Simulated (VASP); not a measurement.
Computed with PBEsol GGA with spin-orbit coupling, VASP's PBE PAW potentials (set 64) (plane waves; VASP 6.6.1).

The input files of a VASP run:

File KPOINTS:
```
Automatic mesh
0
Gamma
7 7 7
0 0 0
```

POSCAR:
```
MgAu
3.2385130
  1.0000000000   0.0000000000   0.0000000000
  0.0000000000   1.0000000000   0.0000000000
  0.0000000000   0.0000000000   1.0000000000
Mg Au
1 1
Cart
  0.5000000000   0.5000000000   0.5000000000
  0.0000000000   0.0000000000   0.0000000000
```

**INCAR**
```
SYSTEM = MgAu
PREC = Accurate
ENCUT = 300
EDIFF = 1E-6
NELM = 100
ALGO = Normal
LREAL = .FALSE.
LASPH = .TRUE.
ISMEAR = 0
SIGMA = 0.1
GGA = PS
LMAXMIX = 6
LWAVE = .FALSE.
LCHARG = .FALSE.
ISIF = 2
LSORBIT = .TRUE.
LNONCOLLINEAR = .TRUE.
MAGMOM = 0.0 0.0 0.0 0.0 0.0 0.0
GGA_COMPAT = .FALSE.
LORBIT = 11
```

POTCAR, in this order: Mg Au (PBE.64 set). Program: vasp_ncl.

Output

### OSZICAR
```
       N       E                     dE             d eps       ncg     rms          rms(c)
DAV:   1     0.391382522271E+02    0.39138E+02   -0.42607E+03   864   0.721E+02
DAV:   2    -0.685256448851E+01   -0.45991E+02   -0.43533E+02   904   0.174E+02
DAV:   3    -0.786645721198E+01   -0.10139E+01   -0.10069E+01   972   0.245E+01
DAV:   4    -0.787106713741E+01   -0.46099E-02   -0.46088E-02   864   0.192E+00
DAV:   5    -0.787111635992E+01   -0.49223E-04   -0.49223E-04   908   0.204E-01    0.683E+00
DAV:   6    -0.722424876595E+01    0.64687E+00   -0.26546E+00   856   0.183E+01    0.378E+00
DAV:   7    -0.719988781598E+01    0.24361E-01   -0.36523E-02   836   0.189E+00    0.215E+00
DAV:   8    -0.718770654655E+01    0.12181E-01   -0.30153E-03   860   0.438E-01    0.120E+00
DAV:   9    -0.718523726715E+01    0.24693E-02   -0.10186E-03   880   0.280E-01    0.659E-02
DAV:  10    -0.718522727394E+01    0.99932E-05   -0.33553E-05   908   0.615E-02    0.292E-02
DAV:  11    -0.718522674132E+01    0.53263E-06   -0.42283E-06   864   0.228E-02
   1 F= -.71852267E+01 E0= -.71833203E+01  d E =-.381286E-02  mag=     0.0000     0.0000    -0.0000
```

OUTCAR:
```
------------------------ aborting loop because EDIFF is reached ----------------------------------------
  FORCE on cell =-STRESS in cart. coord.  units (eV):
  Direction    XX          YY          ZZ          XY          YZ          ZX
  --------------------------------------------------------------------------------------
  Total        0.0331939      0.0331939      0.0331939      0.0000000      0.0000000     -0.0000000
  in kB        1.5657847      1.5657847      1.5657847      0.0000000      0.0000000     -0.0000000
  external PRESSURE =       1.5657847 kB  Pullay stress =       0.0000000 kB
  volume of cell :       33.97
      direct lattice vectors                 reciprocal lattice vectors
     3.238513000  0.000000000  0.000000000     0.308783692  0.000000000  0.000000000
     0.000000000  3.238513000  0.000000000     0.000000000  0.308783692  0.000000000
     0.000000000  0.000000000  3.238513000     0.000000000  0.000000000  0.308783692
 POSITION                                       TOTAL-FORCE (eV/Angst)
 -----------------------------------------------------------------------------------
      1.61926      1.61926      1.61926         0.000000      0.000000      0.000000
      0.00000      0.00000      0.00000         0.000000      0.000000      0.000000
 -----------------------------------------------------------------------------------
    total drift:                                0.000000      0.000000      0.000000
  FREE ENERGIE OF THE ION-ELECTRON SYSTEM (eV)
  ---------------------------------------------------
  free  energy   TOTEN  =        -7.1852267413 eV

  energy  without entropy=       -7.1814138851  energy(sigma->0) =       -7.18332031

 total charge

# of ion       s       p       d       tot
------------------------------------------
    1        0.176   0.161   0.034   0.370
    2        0.695   0.382   8.660   9.737
--------------------------------------------------
tot          0.871   0.543   8.694  10.107

 magnetization (x)

# of ion       s       p       d       tot
------------------------------------------
    1        0.000  -0.000   0.000  -0.000
    2        0.000   0.000   0.000   0.000
--------------------------------------------------
tot          0.000  -0.000   0.000  -0.000

 magnetization (y)

# of ion       s       p       d       tot
------------------------------------------
    1        0.000  -0.000   0.000  -0.000
    2        0.000   0.000   0.000   0.000
--------------------------------------------------
tot          0.000  -0.000   0.000  -0.000

 magnetization (z)

# of ion       s       p       d       tot
------------------------------------------
    1        0.000  -0.000  -0.000  -0.000
    2        0.000  -0.000   0.000  -0.000
--------------------------------------------------
tot          0.000  -0.000   0.000  -0.000

 Ion:    1  E_soc:     -0.0000123

 Ion:    2  E_soc:     -0.5936341
```
(Selected blocks of OUTCAR.)

At this cut-off the stress carries a Pulay error, which pulls relaxed volumes low.

The structure comes from a computed database's MgAu entry (Pm-3m); how it stands against other phases isn't given here. The cell was not relaxed at this level. The run is one of a series of settings (GGA_COMPAT = .FALSE., LNONCOLLINEAR = .TRUE., LSORBIT = .TRUE., MAGMOM = 0.0 0.0 0.0 0.0 0.0 0.0, program vasp_ncl against the base run), some of them coarse on purpose.
